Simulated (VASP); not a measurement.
Method: LDA (Ceperley-Alder, Perdew-Zunger), VASP's LDA PAW potentials (set 64) (plane waves; VASP 6.6.1).

VASP ran on this input.

**INCAR**
```
# general
SYSTEM  = GaAs
PREC    = Accurate
ENCUT   = 400
LREAL   = .FALSE.
LASPH   = .TRUE.

# electronic loop
EDIFF   = 1E-8
NELM    = 100
ALGO    = Normal
LMAXMIX = 4

# smearing
ISMEAR  = 0
SIGMA   = 0.05

# ions
IBRION  = 1
NSW     = 30
ISIF    = 2
EDIFFG  = -0.001

# output
LWAVE   = .FALSE.
LCHARG  = .FALSE.
```

POSCAR:
```
GaAs
1
    0.0000000000     2.8028204688     2.8028204688
    2.8028204688     0.0000000000     2.8028204688
    2.8028204688     2.8028204688     0.0000000000
Ga As
1 1
Direct
  0.0000000000   0.0000000000   0.0000000000
  0.2500000000   0.2500000000   0.2500000000
```

File KPOINTS:
```
kpoints
0
gamma
7 7 7
```

POTCAR, in this order: Ga_d As (LDA.64 set). Program: vasp_std.

What VASP printed:

File OSZICAR:
```
       N       E                     dE             d eps       ncg     rms          rms(c)
DAV:   1     0.725704507339E+02    0.72570E+02   -0.81043E+03   520   0.165E+03
DAV:   2    -0.432858998549E+01   -0.76899E+02   -0.73743E+02   550   0.291E+02
DAV:   3    -0.978120981776E+01   -0.54526E+01   -0.54284E+01   665   0.709E+01
DAV:   4    -0.986568475266E+01   -0.84475E-01   -0.84442E-01   594   0.968E+00
DAV:   5    -0.986714783751E+01   -0.14631E-02   -0.14630E-02   630   0.106E+00    0.308E+00
DAV:   6    -0.967670931268E+01    0.19044E+00   -0.27207E-01   809   0.102E+01    0.182E+00
DAV:   7    -0.963296577209E+01    0.43744E-01   -0.78589E-02   664   0.229E+00    0.524E-01
DAV:   8    -0.962982728759E+01    0.31385E-02   -0.99111E-03   605   0.131E+00    0.109E-01
DAV:   9    -0.962979349421E+01    0.33793E-04   -0.79547E-04   628   0.352E-01    0.441E-02
DAV:  10    -0.962979675126E+01   -0.32570E-05   -0.42601E-05   707   0.866E-02    0.234E-02
DAV:  11    -0.962980169972E+01   -0.49485E-05   -0.73372E-06   570   0.443E-02    0.202E-03
DAV:  12    -0.962980158149E+01    0.11823E-06   -0.52606E-07   681   0.109E-02    0.131E-03
DAV:  13    -0.962980158518E+01   -0.36844E-08   -0.74406E-08   605   0.253E-03
   1 F= -.96298016E+01 E0= -.96298016E+01  d E =-.962980E+01
```

OUTCAR:
```
------------------------ aborting loop because EDIFF is reached ----------------------------------------
  FORCE on cell =-STRESS in cart. coord.  units (eV):
  Direction    XX          YY          ZZ          XY          YZ          ZX
  --------------------------------------------------------------------------------------
  Total       -0.0035562     -0.0035562     -0.0035562      0.0000000      0.0000000      0.0000000
  in kB       -0.1293853     -0.1293853     -0.1293853      0.0000000      0.0000000      0.0000000
  external PRESSURE =      -0.1293853 kB  Pullay stress =       0.0000000 kB
  volume of cell :       44.04
      direct lattice vectors                 reciprocal lattice vectors
     0.000000000  2.802820469  2.802820469    -0.178391733  0.178391733  0.178391733
     2.802820469  0.000000000  2.802820469     0.178391733 -0.178391733  0.178391733
     2.802820469  2.802820469  0.000000000     0.178391733  0.178391733 -0.178391733
  FREE ENERGIE OF THE ION-ELECTRON SYSTEM (eV)
  ---------------------------------------------------
  free  energy   TOTEN  =        -9.6298015852 eV

  energy  without entropy=       -9.6298015852  energy(sigma->0) =       -9.62980159

 reached required accuracy - stopping structural energy minimisation
```
(Selected blocks of OUTCAR.)

The compound is GaAs in the zinc blende structure. It was relaxed first. The start is the result of an earlier pass.
